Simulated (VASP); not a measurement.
**LaGe3Ir with rev-vdW-DF2: from relaxation to properties**

What structure does LaGe3Ir take at this level, and what are its properties? The steps: relaxing cell and atoms (rev-vdW-DF2), single point with fields (rev-vdW-DF2), band structure (rev-vdW-DF2), density of states (rev-vdW-DF2), zone-centre phonons (rev-vdW-DF2) and independent-particle dielectric function (rev-vdW-DF2). The start is a computed cell from the Materials Project.

Program: VASP 6.6.1. Level of theory: rev-vdW-DF2; plane waves and PAW (La, Ge_d, Ir). Results are calculated unless marked as measured.

Most raw output is cut from this account.

**1. Set-up**

Before any relaxation, the start is as follows. It takes space group I4mm (No. 107, tetragonal). The conventional cell has a = 4.447 Å, b = 4.447 Å, c = 10.104 Å, α = 90.00°, β = 90.00°, γ = 90.00°. Nearest to La lie 12 Ge at 3.24 to 3.47 Å and 5 Ir at 3.43 to 3.54 Å. Ge has 2 Ir at 2.46 Å and 6 Ge at 2.74 to 3.14 Å and 4 La at 3.26 to 3.47 Å nearest. Nearest to Ge lie 1 Ir at 2.41 Å and 4 Ge at 2.74 Å and 4 La at 3.24 Å. Nearest to Ir lie 5 Ge at 2.41 to 2.46 Å and 5 La at 3.43 to 3.54 Å. Farther neighbours are not listed.

Coordinates:

```
La Ge Ir
1.0
     0.00000   -4.44723    0.00000
    -4.44723    0.00000    0.00000
     2.22362   -2.22362   -5.05176
La Ge Ir
1 3 1
Direct
  0.57853 0.42147 0.84295
  0.34263 0.15737 0.31474
  0.84263 0.65737 0.31474
  0.00049 0.99951 0.99903
  0.23877 0.76123 0.52246
```

**2. Relaxing cell and atoms (rev-vdW-DF2)**

Properties are meant for the cell that this level of theory prefers, so cell and atoms are relaxed first (ISIF = 3) until forces and stress are small; EDIFFG sets the threshold. rev-vdW-DF2 revises the exchange of vdW-DF2 for solids. LUSE_VDW switches on a nonlocal correlation term for dispersion.

Input file INCAR:

```
SYSTEM = LaGe3Ir
PREC = Accurate
ENCUT = 410
EDIFF = 1E-06
NELM = 100
ISMEAR = 0
SIGMA = 0.05
LREAL = .FALSE.
ALGO = Normal
GGA = MK
AGGAC = 0
LUSE_VDW = .TRUE.
PARAM1 = 0.1234
PARAM2 = 0.711357
ZAB_VDW = -1.8867
LASPH = .TRUE.
NBANDS = 38
LORBIT = 11
LWAVE = .FALSE.
LCHARG = .FALSE.
KPAR = 4
IBRION = 2
NSW = 60
ISIF = 3
EDIFFG = -0.01
```

Input file POSCAR:

```
LaGe3Ir
1.0
    0.0000000000     -4.4472333162      0.0000000000
   -4.4472333162      0.0000000000      0.0000000000
    2.2236166581     -2.2236166581     -5.0517630417
La Ge Ir
1 3 1
Direct
    0.5785260100      0.4214739900      0.8429479800
    0.3426279300      0.1573720700      0.3147441400
    0.8426279300      0.6573720700      0.3147441400
    0.0004854700      0.9995145300      0.9990290600
    0.2387701500      0.7612298500      0.5224597000
```

Input file KPOINTS:

```
Automatic mesh
0
Gamma
7 7 7
0 0 0
```

Potentials, in the order of the species: La, Ge_d and Ir (PBE family, release 64).

Started as:

```console
mpirun -np 4 vasp_std
```

It took 13 min on 4 MPI ranks of Intel Xeon Platinum 8259CL at 2.50GHz (Skylake/Cascade Lake), shared host; peak memory 1.9 GiB.

The PAW data sets were made with PBE, which is usual practice but a small mismatch for other functionals. The run keeps the 8 symmetry operations of its start, so it cannot find a distortion of lower symmetry.

The steps of the relaxation:

```
step  energy less that of the first step (eV)  largest force (eV/Å)  pressure (GPa)  volume (Å³)
   1                                   0.0000                0.1457            0.24        99.91
   2                                  -0.0010                0.0618           -0.23       100.35
   3                                  -0.0011                0.0622           -0.20       100.27
   4                                  -0.0016                0.0429            0.04       100.05
   5                                  -0.0016                0.0403            0.03       100.03
   6                                  -0.0016                0.0363            0.12        99.97
   7                                  -0.0016                0.0405           -0.01        99.99
   8                                  -0.0016                0.0376            0.08        99.98
   9                                  -0.0017                0.0185           -0.08       100.03
  10                                  -0.0017                0.0226            0.00       100.02
  11                                  -0.0017                0.0207           -0.04       100.03
  12                                  -0.0018                0.0074            0.11        99.97
  13                                  -0.0018                0.0120            0.02        99.98
  14                                  -0.0018                0.0080           -0.03        99.98
  15                                  -0.0018                0.0121            0.11        99.93
  16                                  -0.0018                0.0097           -0.08        99.95
  17                                  -0.0018                0.0089            0.10        99.94
  18                                  -0.0018                0.0100            0.01        99.95
```

```csv
"conventional cell, symmetrised",before,after,change
a (Å),4.447,4.450,+0.1 %
b (Å),4.447,4.450,+0.1 %
c (Å),10.104,10.096,-0.1 %
volume (Å³/atom),19.98,19.99,+0.0 %
```

The atoms that moved most (Å, as changes of fractional coordinates times the final cell):

```csv
atom,dx,dy,dz,length
Ir5,0.000,0.000,-0.010,0.010
Ge4,0.000,0.000,-0.010,0.010
La1,0.000,0.000,0.009,0.009
Ge2,0.000,0.000,0.005,0.005
Ge3,0.000,0.000,0.005,0.005
```

The relaxed structure:

```
La Ge Ir
1.0
     0.00000   -4.44968    0.00000
    -4.44968    0.00000    0.00000
     2.22484   -2.22484   -5.04788
La Ge Ir
1 3 1
Direct
  0.57946 0.42054 0.84107
  0.34317 0.15683 0.31366
  0.84317 0.65683 0.31366
  0.99947 0.00053 0.00105
  0.23776 0.76224 0.52449
```

This step gave:

```yaml
electrons: 62
bands: 38
irreducible_k_points: 40
symmetry_operations: 8
free_energy_toten: -18.10 eV
energy_at_zero_smearing: -18.10 eV
fermi_energy: 8.190 eV
pressure: 0.006777 GPa
metallic: yes
scf_cycles_over_all_ionic_steps: 90
```

It ends with a largest force of 0.010 eV/Å and a pressure of 0.01 GPa.

**3. Single point with fields (rev-vdW-DF2)**

A single point on the relaxed cell gives a clean self-consistent state, with density, ELF and potential written out.

INCAR: that of step 2 with these lines changed.

```diff
@@ -19,7 +19,5 @@
 LWAVE = .FALSE.
-LCHARG = .FALSE.
-KPAR = 4
-IBRION = 2
-NSW = 60
-ISIF = 3
-EDIFFG = -0.01
+LCHARG = .TRUE.
+ISIF = 2
+LELF = .TRUE.
+LVHAR = .TRUE.
```

Input file POSCAR:

```
LaGe3Ir
1.0
    0.0000000000     -4.4496803718      0.0000000000
   -4.4496803718      0.0000000000      0.0000000000
    2.2248401859     -2.2248401859     -5.0478798810
La Ge Ir
1 3 1
Direct
    0.5794644709      0.4205355291      0.8410710582
    0.3431712887      0.1568287113      0.3136574225
    0.8431712887      0.6568287113      0.3136574225
    0.9994738649      0.0005261351      0.0010522703
    0.2377565768      0.7622434232      0.5244868464
```

KPOINTS is that of step 2.

Started as:

```console
mpirun -np 4 vasp_std
```

Wall time 57 s (4 MPI ranks); peak memory 1.1 GiB; 3.7 min of CPU time.

This step gave:

```
electronic steps : 14
bands            : 40
pressure         : 0.04733 GPa
```

Valence electrons inside each PAW sphere by angular momentum. Sphere charges, by row:

```
atom  s (e)  p (e)  d (e)  f (e)  tot (e)
 La1  1.996  5.638  0.692   0.17    8.496
 Ge2  1.161  1.164  10.06      0    12.39
 Ge3  1.161  1.164  10.06      0    12.39
 Ge4  1.156  1.213  10.05      0    12.42
 Ir5  0.668  0.658    7.2      0    8.526
```

Valence density in the ac plane of the conventional cell at fractional y = 0.000, with atoms of La and Ge and Ir within 0.2 Å of it. It is the smooth field of the valence electrons, not physical close to the nuclei.

Values in e/Å³, 24 rows by 14 columns, each cell a mean:
```
12  6  1  0  0  0  0  0  0  0  0  1  3 10
 2  1  0  0  0  0  0  0  0  0  0  0  1  2
 1  0  0  0  0  0  0  0  0  0  0  0  0  1
 1  1  1  0  0  0  0  0  0  0  0  0  1  1
 2  2  1  0  0  0  0  0  0  0  0  1  1  2
 3  2  1  1  0  0  0  0  0  0  0  1  2  2
 2  2  1  1  1  1  3  4  2  1  1  1  1  2
 1  1  1  0  1  4 11 14  7  2  1  1  1  1
 0  0  0  0  1  4 12 15  8  2  0  0  0  0
 0  0  0  0  0  1  3  4  2  1  0  0  0  0
 0  0  0  0  0  0  0  0  0  0  0  0  0  0
 1  1  0  0  0  0  0  0  0  0  0  0  1  1
 2  2  1  0  0  0  0  0  0  0  0  1  2  2
 0  1  2  1  0  0  0  0  0  0  0  1  2  1
 1  2  1  1  0  0  0  0  0  0  0  1  2  1
 1  1  1  0  0  0  0  0  0  0  0  0  1  1
 0  0  0  0  0  0  0  0  0  0  0  0  0  0
 0  0  0  0  0  0  0  0  0  0  0  0  0  0
 0  0  0  0  0  1  3  4  2  0  0  0  0  0
 0  0  0  0  1  4 11 14  8  2  0  0  0  0
 0  0  0  0  1  4 12 15  8  2  0  0  0  0
 1  0  0  0  0  1  3  4  2  1  0  0  0  0
 6  3  1  0  0  0  0  0  0  0  0  0  2  5
16  9  2  0  0  0  0  0  0  0  0  1  5 13
```
Columns run along a (4.4 Å), rows up along c (10.1 Å), edges of the conventional cell, whose origin can differ from the input's. Atoms in or near the plane, at fractional coordinates: La at (0.00, 0.42), Ge at (0.50, 0.16), Ge at (0.50, 0.66), Ge at (0.00, 0.00), Ir at (0.00, 0.76).

ELF in the ac plane of the conventional cell at fractional y = 0.000, with atoms of La and Ge and Ir within 0.2 Å of it. It is the smooth field of the valence electrons, not physical close to the nuclei.

Ten even steps from '_' (0.02) to '@' (0.86), each cell a mean:
```
::--++++++--::::--==++++==::
++++++++==::..__..--++++++++
++++++==--::____..::==++++++
----------::....::----------
____::----==========----..__
____..--==++++++++++==::____
____--++++++====++**++==..__
::--==++**==::::--++++==----
======++++==::::::++++++====
------==++++====++++++------
--::....==********++::....::
%%##++::..==++**++::..--**%%
%%@@@@**....::::....--%%@@@@
==%%@@%%::__________++@@@@++
##@@@@##..__________==%%@@%%
@@@@%%--____......__..**@@@@
**==::....--====--::....--++
______..--++++++++==::..____
____..--==============::..__
....::--==--::::::==----::..
====--====--::::::==========
++++++++++++====++++++++++++
--==++****************++++--
::::==++************++++--::
```
Columns run along a (4.4 Å), rows up along c (10.1 Å), edges of the conventional cell, whose origin can differ from the input's. Atoms in or near the plane, at fractional coordinates: La at (0.00, 0.42), Ge at (0.50, 0.16), Ge at (0.50, 0.66), Ge at (0.00, 0.00), Ir at (0.00, 0.76).

Electrostatic potential energy in the ac plane of the conventional cell at fractional y = 0.000, with atoms of La and Ge and Ir within 0.2 Å of it. With pseudopotentials it is smooth inside the atoms' cores, unlike the true potential.

Ten even steps from '_' (-69 eV) to '@' (3 eV), each cell a mean:
```
..--++%%@@@@@@@@@@@@@@##==::
++**%%@@@@@@@@@@@@@@@@@@##++
%%@@@@@@@@@@@@@@@@@@@@@@@@%%
**##%%@@@@@@@@@@@@@@@@@@%%##
--==**%%@@@@@@@@@@@@@@##++--
..::++%%@@@@%%%%@@@@@@##==::
--==**%%%%**====++##%%##++--
**##%%@@##==::..::++%%%%%%**
@@@@@@@@##--....::++%%@@@@@@
@@@@@@@@%%**====++##@@@@@@@@
%%@@@@@@@@@@%%%%@@@@@@@@@@%%
++**%%%%@@@@@@@@@@@@@@%%##**
____==##@@@@@@@@@@@@%%**::__
____..##%%@@@@@@@@@@%%==____
____--##@@@@@@@@@@@@%%++..__
::==**%%@@@@@@@@@@@@@@##++--
%%%%%%@@@@@@@@@@@@@@@@@@%%%%
@@@@@@@@@@@@%%%%@@@@@@@@@@@@
@@@@@@@@%%**====++##@@@@@@@@
@@@@@@@@##==::..::++%%@@@@@@
@@@@@@@@##--....::++%%@@@@@@
##%%@@@@%%**====++##@@@@@@%%
--==##@@@@@@%%%%@@@@@@%%++--
..::++%%@@@@@@@@@@@@@@##--..
```
Columns run along a (4.4 Å; values clipped at the 3rd and 97th percentile), rows up along c (10.1 Å), edges of the conventional cell, whose origin can differ from the input's. Atoms in or near the plane, at fractional coordinates: La at (0.00, 0.42), Ge at (0.50, 0.16), Ge at (0.50, 0.66), Ge at (0.00, 0.00), Ir at (0.00, 0.76).

In this run the pressure is 0.05 GPa, small enough to go on.

**4. Band structure (rev-vdW-DF2)**

The mesh alone shows little of the dispersion and can miss band extrema, so KPOINTS_OPT adds a path through the symmetry points after the self-consistent cycle.

INCAR: that of step 3 with these lines changed.

```diff
@@ -16,8 +16,6 @@
 LASPH = .TRUE.
-NBANDS = 38
+NBANDS = 47
 LORBIT = 11
 LWAVE = .FALSE.
-LCHARG = .TRUE.
-ISIF = 2
-LELF = .TRUE.
-LVHAR = .TRUE.
+LCHARG = .FALSE.
+KPAR = 4
```

POSCAR is that of step 3.

KPOINTS is that of step 3.

Input file KPOINTS_OPT:

```
Line mode
16
Line-mode
Reciprocal
  0.00000000   0.00000000   0.00000000 GAMMA
 -0.50000000  -0.50000000   0.00000000 X

 -0.50000000  -0.50000000   0.00000000 X
 -0.40287084  -0.59712916   0.09712916 Y

 -0.40287084  -0.59712916   0.09712916 Y
  0.00000000  -0.59712916   0.29856458 S

  0.00000000  -0.59712916   0.29856458 S
  0.00000000   0.00000000   0.00000000 GAMMA

  0.00000000   0.00000000   0.00000000 GAMMA
  0.00000000   0.00000000  -0.50000000 Z

  0.00000000   0.00000000  -0.50000000 Z
  0.00000000  -0.40287084  -0.29856458 S1

  0.00000000  -0.40287084  -0.29856458 S1
  0.00000000  -0.50000000   0.00000000 N

  0.00000000  -0.50000000   0.00000000 N
 -0.50000000  -0.50000000  -0.25000000 P

 -0.50000000  -0.50000000  -0.25000000 P
 -0.40287084  -0.40287084  -0.50000000 Y1

 -0.40287084  -0.40287084  -0.50000000 Y1
  0.00000000   0.00000000  -0.50000000 Z

 -0.50000000  -0.50000000   0.00000000 X
 -0.50000000  -0.50000000  -0.25000000 P
```

Started as:

```console
mpirun -np 4 vasp_std
```

It took 3.2 min on 4 MPI ranks; peak memory 1.9 GiB.

Spin-orbit coupling is off here; with elements this heavy it splits and shifts levels by tenths of an eV or more. The cell is typed on its shortest vectors, so the axes of tensors and the coordinates of k-points follow the printed cell and not the standard setting.

Numbers from this step:

* bands: 47
* pressure: 0.03655 GPa

The electronic bands at the labelled points (eV, zero at the Fermi level; # counts the bands kept):

| point | #8 | #9 | #10 | #11 | #12 | #13 | #14 | #15 |
| --- | --- | --- | --- | --- | --- | --- | --- | --- |
| Γ | -2.59 | -1.42 | -1.42 | -0.01 | -0.01 | 1.26 | 1.34 | 1.88 |
| 0.47 of the way | -2.08 | -1.88 | -1.53 | -0.97 | 0.10 | 1.54 | 1.79 | 1.83 |
| X | -2.80 | -2.67 | -1.79 | -1.62 | 1.67 | 1.68 | 1.84 | 1.92 |
| 0.47 of the way | -2.69 | -2.53 | -1.82 | -1.53 | 1.63 | 1.69 | 1.83 | 1.92 |
| Y | -2.60 | -2.20 | -1.82 | -1.30 | 1.52 | 1.70 | 1.79 | 1.89 |
| 0.47 of the way | -2.65 | -1.83 | -1.06 | -0.84 | 0.86 | 1.49 | 1.75 | 1.79 |
| S | -2.35 | -2.11 | -1.43 | -0.22 | 0.79 | 1.50 | 1.79 | 1.80 |
| 0.53 of the way | -2.03 | -1.89 | -1.18 | -1.06 | -0.83 | 1.55 | 1.75 | 1.89 |
| Γ | -2.59 | -1.42 | -1.42 | -0.01 | -0.01 | 1.26 | 1.34 | 1.88 |
| 0.53 of the way | -2.06 | -2.06 | -1.33 | 0.79 | 0.79 | 1.04 | 1.23 | 1.84 |
| Z | -2.42 | -2.17 | -0.25 | 0.88 | 0.88 | 1.03 | 1.36 | 1.84 |
| 0.47 of the way | -2.46 | -1.84 | 0.03 | 0.44 | 1.21 | 1.22 | 1.35 | 1.71 |
| S1 | -2.35 | -2.11 | -1.43 | -0.22 | 0.79 | 1.50 | 1.79 | 1.80 |
| 0.47 of the way | -2.40 | -2.15 | -1.38 | -0.41 | 0.48 | 1.47 | 1.81 | 1.83 |
| N | -2.54 | -1.97 | -1.24 | -0.51 | 0.25 | 1.32 | 1.82 | 1.85 |
| 0.47 of the way | -2.58 | -2.10 | -1.54 | -0.77 | 0.87 | 1.46 | 1.78 | 1.81 |
| P | -2.64 | -2.19 | -2.19 | -1.68 | 1.29 | 1.75 | 1.75 | 1.92 |
| 0.47 of the way | -2.67 | -2.41 | -1.96 | -1.53 | 1.45 | 1.70 | 1.81 | 1.92 |
| Y1 | -2.60 | -2.20 | -1.82 | -1.30 | 1.52 | 1.70 | 1.79 | 1.89 |
| 0.47 of the way | -2.64 | -0.84 | -0.49 | -0.09 | 0.24 | 0.90 | 1.56 | 1.72 |
| Z | -2.42 | -2.17 | -0.25 | 0.88 | 0.88 | 1.03 | 1.36 | 1.84 |
| jump to X | -2.80 | -2.67 | -1.79 | -1.62 | 1.67 | 1.68 | 1.84 | 1.92 |
| 0.47 of the way | -2.74 | -2.53 | -1.89 | -1.64 | 1.52 | 1.69 | 1.82 | 1.92 |
| P | -2.64 | -2.19 | -2.19 | -1.68 | 1.29 | 1.75 | 1.75 | 1.92 |

Of the projections kept (La, Ge, Ir), the largest for each band there; the rest of the weight can lie on other orbitals:

```
point       #8       #9      #10      #11      #12      #13      #14      #15
    Γ  Ir 0.78  Ir 0.69  Ir 0.69  Ge 0.57  Ge 0.57  Ge 0.64  Ir 0.56  La 0.98
    X  Ir 0.88  Ir 0.52  Ir 0.70  Ir 0.74  La 0.94  La 0.80  La 0.95  La 0.99
    Y  Ir 0.81  Ir 0.56  Ir 0.80  Ir 0.61  La 0.79  La 0.86  La 0.96  La 0.93
    S  Ir 0.50  Ir 0.44  Ge 0.62  Ir 0.51  Ir 0.41  La 0.56  La 0.92  La 0.87
    Γ  Ir 0.78  Ir 0.69  Ir 0.69  Ge 0.57  Ge 0.57  Ge 0.64  Ir 0.56  La 0.98
    Z  Ir 0.50  Ir 0.53  Ge 0.70  La 0.67  La 0.67  La 0.68  La 0.78  La 0.82
```

There is no gap at this level.

**5. Density of states (rev-vdW-DF2)**

Here the states are counted by energy and projected on the atoms. The mesh is finer than in the run before.

INCAR: that of step 4 with these lines changed.

```diff
@@ -5,3 +5,3 @@
 NELM = 100
-ISMEAR = 0
+ISMEAR = -5
 SIGMA = 0.05
@@ -21 +21,2 @@
 KPAR = 4
+NEDOS = 2001
```

POSCAR is that of step 4.

Input file KPOINTS:

```
Automatic mesh
0
Gamma
10 10 10
0 0 0
```

Started as:

```console
mpirun -np 4 vasp_std
```

Wall time 2.5 min (4 MPI ranks); peak memory 2.5 GiB.

With tetrahedra the forces and stress of a metal are not exact derivatives of the energy.

This step gave:

| Quantity | Value |
| --- | --- |
| electronic steps | 15 |
| irreducible k points | 102 |
| Fermi energy | 8.215 eV |
| pressure | 0.09280 GPa |
| DOS at the Fermi level | 1.416 states/eV/cell |

The density of states has structure finer than the step of the table below, so its rows give means over 0.5 eV, whole bins alone (the curve runs from -12.0 to 2.07 eV). Peaks (eV: height): total -3.95: 7.01, -2.64: 7.69, 1.90: 35.4; La f 1.90: 30.1; Ir d -4.47: 2.54, -3.95: 2.71, -2.64: 3.95, -2.03: 2.05; Ge p -4.64: 1.43, -4.47: 1.59, -3.95: 1.47, -2.03: 1.08; La d -2.64: 0.280, -1.33: 0.377, 1.46: 0.693, 1.90: 0.964.

States under -12.0 eV and over 2.1 eV are left out. Table of density of states by energy, zero at the Fermi level; means over each step; values in states/eV/cell:

| energy (eV) | total | La f | Ir d | Ge p | La d | Ge s | Ir s |
| --- | --- | --- | --- | --- | --- | --- | --- |
| -11.5 | 0.647 | 3.1e-5 | 0.00391 | 0.00957 | 6.5e-4 | 0.330 | 0.0413 |
| -11.0 | 1.09 | 5.6e-5 | 0.0150 | 0.0254 | 0.00307 | 0.558 | 0.0494 |
| -10.5 | 1.36 | 2.4e-4 | 0.0318 | 0.0454 | 0.00759 | 0.706 | 0.0332 |
| -10.0 | 0.621 | 2.0e-4 | 0.0177 | 0.0254 | 0.00558 | 0.321 | 0.0133 |
| -9.5 | 1.03 | 5.0e-4 | 0.0403 | 0.0435 | 0.00776 | 0.505 | 0.0765 |
| -9.0 | 1.66 | 0.00127 | 0.0891 | 0.0642 | 0.0158 | 0.843 | 0.0848 |
| -8.5 | 1.64 | 0.00208 | 0.0997 | 0.0705 | 0.0160 | 0.816 | 0.100 |
| -8.0 | 1.78 | 0.00364 | 0.172 | 0.0683 | 0.0179 | 0.924 | 0.0561 |
| -7.5 | 1.80 | 0.00527 | 0.196 | 0.0721 | 0.0148 | 0.945 | 0.0447 |
| -7.0 | 0.224 | 8.8e-4 | 0.0251 | 0.00866 | 9.9e-4 | 0.120 | 0.00370 |
| -6.5 | 0 | 0 | 0 | 0 | 0 | 0 | 0 |
| -6.0 | 0.187 | 5.3e-4 | 0.0142 | 0.0524 | 0.00251 | 0.00293 | 0.0429 |
| -5.5 | 0.739 | 0.00241 | 0.110 | 0.200 | 0.00987 | 0.0201 | 0.125 |
| -5.0 | 1.90 | 0.00520 | 0.508 | 0.491 | 0.0284 | 0.0444 | 0.113 |
| -4.5 | 4.98 | 0.0112 | 1.86 | 1.15 | 0.0856 | 0.0760 | 0.114 |
| -4.0 | 4.15 | 0.0121 | 1.76 | 0.841 | 0.0726 | 0.0538 | 0.167 |
| -3.5 | 3.05 | 0.00774 | 1.50 | 0.513 | 0.0577 | 0.0284 | 0.0448 |
| -3.0 | 3.87 | 0.0149 | 2.19 | 0.506 | 0.0774 | 0.0716 | 0.0127 |
| -2.5 | 4.97 | 0.0265 | 2.34 | 0.654 | 0.196 | 0.104 | 0.0480 |
| -2.0 | 3.90 | 0.0354 | 1.36 | 0.708 | 0.182 | 0.0715 | 0.0465 |
| -1.5 | 3.51 | 0.0532 | 0.943 | 0.624 | 0.253 | 0.0934 | 0.0345 |
| -1.0 | 2.27 | 0.0502 | 0.547 | 0.400 | 0.171 | 0.0816 | 0.0261 |
| -0.5 | 1.71 | 0.0707 | 0.390 | 0.320 | 0.113 | 0.0703 | 0.0143 |
| 0.0 | 1.55 | 0.106 | 0.313 | 0.310 | 0.111 | 0.0611 | 0.00548 |
| 0.5 | 1.81 | 0.215 | 0.311 | 0.336 | 0.140 | 0.0783 | 0.0118 |
| 1.0 | 2.18 | 0.472 | 0.205 | 0.254 | 0.298 | 0.0784 | 0.0225 |
| 1.5 | 7.04 | 3.77 | 0.472 | 0.383 | 0.624 | 0.169 | 0.0291 |

The finer mesh and the other smearing move the Fermi level by +0.03 eV from the 7×7×7 run, a small shift, which tests the Fermi level alone. Of the states within 0.3 eV of the Fermi level, the largest shares in the PAW spheres are Ir d 20 %, Ge p 20 % and La d 7 %. The rest lies in smaller channels or between the spheres.

(Part 1 of 2 ends here.)

[Lines on the potential files, build, host, timing and source positions are cut from VASP's logs without a mark.]

[Logs are printed without paths, hosts, clocks, repeated set-up lines and the standing remarks that a program may print on its own settings, such as how far it seeks lower states.]

[Hosts, paths, dates, database ids (printed as entryN), source tags and the programs' standing remarks are cut or masked in the printed files.]

[A measured line is paired with the nearest computed mode of its activity, which favours agreement.]

[In band tables of VASP the shares of atoms and orbitals are scaled to a sum of 1 inside the atoms' spheres.]
